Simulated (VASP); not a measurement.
Level of theory: PBEsol GGA, VASP's PBE PAW potentials (set 64) (plane waves; VASP 6.6.1).

Input for VASP

### POSCAR
```
AuPd3
1.0
  3.9239500580   0.0000000000   0.0000000000
  0.0000000000   3.9239500580   0.0000000000
  0.0000000000   0.0000000000   3.9239500580
Pd Au
3 1
Cart
  0.0000000000   0.0000000000   0.0000000000
  1.9619750290   1.9619750290   0.0000000000
  1.9619750290   0.0000000000   1.9619750290
  0.0000000000   1.9619750290   1.9619750290
```

### INCAR
```
ALGO=Normal
EDIFF=1E-6
EDIFFG=-0.02
ENCUT=400
GGA=PS
IBRION=2
ISIF=3
ISMEAR=1
LASPH=.True.
LCHARG=.False.
LMAXMIX=6
LREAL=.False.
LWAVE=.False.
NELM=100
NSW=60
PREC=Accurate
SIGMA=0.1
SYSTEM=AuPd3
```

**KPOINTS**
```
K-points
0
gamma
  7 7 7
```

POTCAR, in this order: Pd Au (PBE.64 set). Program: vasp_std.

The run wrote:

### OUTCAR
```
 ion  position               nearest neighbor table
   1  0.000  0.000  0.000-   2 2.77   3 2.77   4 2.77   3 2.77   4 2.77   2 2.77   4 2.77   4 2.77
                             2 2.77   3 2.77   3 2.77   2 2.77
   2  0.500  0.500  0.000-   1 2.77   3 2.77   4 2.77   3 2.77   4 2.77   1 2.77   3 2.77   3 2.77
                             1 2.77   4 2.77   4 2.77   1 2.77
   3  0.500  0.000  0.500-   1 2.77   2 2.77   4 2.77   1 2.77   2 2.77   2 2.77   4 2.77   2 2.77
                             1 2.77   4 2.77   1 2.77   4 2.77
   4  0.000  0.500  0.500-   1 2.77   2 2.77   3 2.77   1 2.77   2 2.77   1 2.77   3 2.77   1 2.77
                             2 2.77   3 2.77   2 2.77   3 2.77
  LATTYP: Found a simple cubic cell.
 ALAT       =     3.9239500580
 Subroutine PRICEL returns:
 Original cell was already a primitive cell.
 Subroutine GETGRP returns: Found 48 space group operations
The static configuration has the point symmetry D_4h.
 The point group associated with its full space group is O_h .
The dynamic configuration has the point symmetry D_4h.
 Subroutine INISYM returns: Found 48 space group operations
 Subroutine IBZKPT returns following result:
 Found     20 irreducible k-points:

 Following reciprocal coordinates:
            Coordinates               Weight
  0.000000  0.000000  0.000000      1.000000
  0.142857  0.000000  0.000000      6.000000
  0.285714  0.000000  0.000000      6.000000
  0.428571  0.000000  0.000000      6.000000
  0.142857  0.142857  0.000000     12.000000
  0.285714  0.142857  0.000000     24.000000
  0.428571  0.142857  0.000000     24.000000
  0.285714  0.285714  0.000000     12.000000
  0.428571  0.285714  0.000000     24.000000
  0.428571  0.428571  0.000000     12.000000
  0.142857  0.142857  0.142857      8.000000
  0.285714  0.142857  0.142857     24.000000
  0.428571  0.142857  0.142857     24.000000
  0.285714  0.285714  0.142857     24.000000
  0.428571  0.285714  0.142857     48.000000
  0.428571  0.428571  0.142857     24.000000
  0.285714  0.285714  0.285714      8.000000
  0.428571  0.285714  0.285714     24.000000
  0.428571  0.428571  0.285714     24.000000
  0.428571  0.428571  0.428571      8.000000
   k-points           NKPTS =     20   k-points in BZ     NKDIM =     20   number of bands    NBANDS=     24
   number of dos      NEDOS =    301   number of ions     NIONS =      4
   total plane-waves  NPLWV =  21952
   dimension x,y,z NGX =    28 NGY =   28 NGZ =   28
   dimension x,y,z NGXF=    56 NGYF=   56 NGZF=   56
   ions per type =               3   1
   PREC   = accura    normal or accurate (medium, high low for compatibility)
   ISTART =      0    job   : 0-new  1-cont  2-samecut
   ICHARG =      2    charge: 1-file 2-atom 10-const
   ISPIN  =      1    spin polarized calculation?
   LNONCOLLINEAR =      F non collinear calculations
   LSORBIT =      F    spin-orbit coupling
   INIWAV =      1    electr: 0-lowe 1-rand  2-diag
   ENCUT  =  400.0 eV  29.40 Ry    5.42 a.u.   6.40  6.40  6.40*2*pi/ulx,y,z
   NELM   =    100;   NELMIN=  2; NELMDL= -5     # of ELM steps
   EDIFF  = 0.1E-05   stopping-criterion for ELM
   LREAL  =      F    real-space projection
   NLSPLINE    = F    spline interpolate recip. space projectors
   LMAXMIX     =    6 max onsite mixed and CHGCAR
   VOSKOWN=      0    Vosko Wilk Nusair interpolation
   EDIFFG = -.2E-01   stopping-criterion for IOM
   NSW    =     60    number of steps for IOM
   NBLOCK =      1;   KBLOCK =     60    inner block; outer block
   IBRION =      2    ionic relax: 0-MD 1-quasi-New 2-CG
   NFREE  =      1    steps in history (QN), initial steepest desc. (CG)
   ISIF   =      3    stress and relaxation
   ISYM   =      2    0-nonsym 1-usesym 2-fastsym
   TEIN   =    0.0    initial temperature
   TEBEG  =    0.0;   TEEND  =   0.0 temperature during run
   SMASS  =  -3.00    Nose mass-parameter (am)
   PSTRESS=    0.0 pullay stress
   NELECT =      41.0000    total number of electrons
...
```

OSZICAR:
```
       N       E                     dE             d eps       ncg     rms          rms(c)
DAV:   1     0.228194121261E+03    0.22819E+03   -0.17920E+04   960   0.133E+03
DAV:   2    -0.183094382935E+02   -0.24650E+03   -0.24114E+03  1104   0.322E+02
DAV:   3    -0.236323653208E+02   -0.53229E+01   -0.52176E+01  1032   0.514E+01
DAV:   4    -0.236909899559E+02   -0.58625E-01   -0.58600E-01  1000   0.482E+00
DAV:   5    -0.236918629804E+02   -0.87302E-03   -0.87299E-03  1072   0.646E-01    0.177E+01
DAV:   6    -0.222956006212E+02    0.13963E+01   -0.82888E+00  1016   0.271E+01    0.120E+01
DAV:   7    -0.220689485286E+02    0.22665E+00   -0.16801E+00   984   0.165E+01    0.516E+00
DAV:   8    -0.220248744739E+02    0.44074E-01   -0.10852E-01   976   0.495E+00    0.277E+00
DAV:   9    -0.220186352997E+02    0.62392E-02   -0.63750E-03   968   0.723E-01    0.167E-01
DAV:  10    -0.220185668513E+02    0.68448E-04   -0.19661E-04  1024   0.138E-01    0.482E-02
DAV:  11    -0.220185616768E+02    0.51745E-05   -0.39747E-05   992   0.581E-02    0.861E-03
DAV:  12    -0.220185615510E+02    0.12579E-06   -0.28678E-06   696   0.204E-02
   1 F= -.22018562E+02 E0= -.22018384E+02  d E =-.220186E+02
       N       E                     dE             d eps       ncg     rms          rms(c)
DAV:   1    -0.220476776311E+02   -0.29116E-01   -0.56239E-01   960   0.661E+00    0.116E+00
DAV:   2    -0.220183757182E+02    0.29302E-01   -0.98609E-02   960   0.259E+00    0.315E-01
DAV:   3    -0.220179158999E+02    0.45982E-03   -0.32876E-03  1000   0.595E-01    0.288E-01
DAV:   4    -0.220178300698E+02    0.85830E-04   -0.48212E-04  1016   0.299E-01    0.155E-01
DAV:   5    -0.220178633448E+02   -0.33275E-04   -0.16239E-04   968   0.925E-02    0.982E-03
DAV:   6    -0.220178657759E+02   -0.24311E-05   -0.79744E-06  1032   0.250E-02    0.473E-03
DAV:   7    -0.220178659202E+02   -0.14434E-06   -0.45057E-07   480   0.630E-03
   2 F= -.22017866E+02 E0= -.22017626E+02  d E =0.695631E-03
       N       E                     dE             d eps       ncg     rms          rms(c)
DAV:   1    -0.220312727002E+02   -0.13407E-01   -0.23579E-01   960   0.429E+00    0.738E-01
DAV:   2    -0.220191200077E+02    0.12153E-01   -0.40959E-02   960   0.167E+00    0.217E-01
DAV:   3    -0.220189013829E+02    0.21862E-03   -0.13773E-03   992   0.383E-01    0.192E-01
DAV:   4    -0.220188604718E+02    0.40911E-04   -0.21223E-04  1016   0.198E-01    0.103E-01
DAV:   5    -0.220188540613E+02    0.64105E-05   -0.65153E-05   968   0.623E-02    0.753E-03
DAV:   6    -0.220188541784E+02   -0.11716E-06   -0.34324E-06   896   0.153E-02
   3 F= -.22018854E+02 E0= -.22018653E+02  d E =-.292627E-03
```

### OUTCAR
```
------------------------ aborting loop because EDIFF is reached ----------------------------------------
  FORCE on cell =-STRESS in cart. coord.  units (eV):
  Direction    XX          YY          ZZ          XY          YZ          ZX
  --------------------------------------------------------------------------------------
  Total        0.0049746      0.0049746      0.0049746     -0.0000000      0.0000000     -0.0000000
  in kB        0.1322822      0.1322822      0.1322822     -0.0000000      0.0000000     -0.0000000
  external PRESSURE =       0.1322822 kB  Pullay stress =       0.0000000 kB
  volume of cell :       60.25
      direct lattice vectors                 reciprocal lattice vectors
     3.920340674 -0.000000000 -0.000000000     0.255079873 -0.000000000  0.000000000
     0.000000000  3.920340674  0.000000000     0.000000000  0.255079873  0.000000000
    -0.000000000 -0.000000000  3.920340674     0.000000000 -0.000000000  0.255079873
  FREE ENERGIE OF THE ION-ELECTRON SYSTEM (eV)
  ---------------------------------------------------
  free  energy   TOTEN  =       -22.0188541784 eV

  energy  without entropy=      -22.0182520034  energy(sigma->0) =      -22.01865345

 reached required accuracy - stopping structural energy minimisation
```
(Selected blocks of OUTCAR.)

CONTCAR:
```
AuPd3
   1.00000000000000
     3.9203406744379476   -0.0000000000000000   -0.0000000000000000
     0.0000000000000000    3.9203406744379476    0.0000000000000000
    -0.0000000000000000   -0.0000000000000000    3.9203406744379476
  Pd              Au
     3     1
Direct
     0.0000000000000000    0.0000000000000000    0.0000000000000000
     0.5000000000000000    0.5000000000000000    0.0000000000000000
     0.5000000000000000    0.0000000000000000    0.5000000000000000
     0.0000000000000000    0.5000000000000000    0.5000000000000000
```

The structure was generated: AuPd3 was put into an ordered model structure (Pm-3m), which need not be its known phase. This run relaxes it. Symmetry was kept, so distortions that lower it aren't found. The start is the result of an earlier pass. The electron count is odd and the run is not spin-polarised, which forces a metal.
